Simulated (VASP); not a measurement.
Here is the system:

```
CELL_PARAMETERS angstrom
      0.00000     2.28590     2.28590
      2.28590     0.00000     2.28590
      2.28590     2.28590     0.00000
ATOMIC_POSITIONS crystal
  Na 0.99906 0.99869 0.99625
  F  0.50094 0.50131 0.50375
```

The numbers are results of PBE GGA, VASP's PBE PAW potentials (set 64) (plane waves; VASP), not measurements. Run with 400 eV cut-off, 8×8×8 Γ-centred mesh, Gaussian smearing of 0.010 eV, potentials Na_pv F.

At this cut-off the stress carries a Pulay error, which pulls relaxed volumes low.

Question: Give the stress tensor in GPa (positive for a compressed cell).

Answer: 
```
-3.10  -0.02  -0.01
-0.02  -3.12  -0.01
-0.01  -0.01  -3.17
```
The pressure is its mean diagonal, -3.13 GPa.

The structure comes from a computed database's NaF entry; how it stands against other phases isn't given here. The cell was not relaxed at this level, atoms are displaced from their ideal sites.
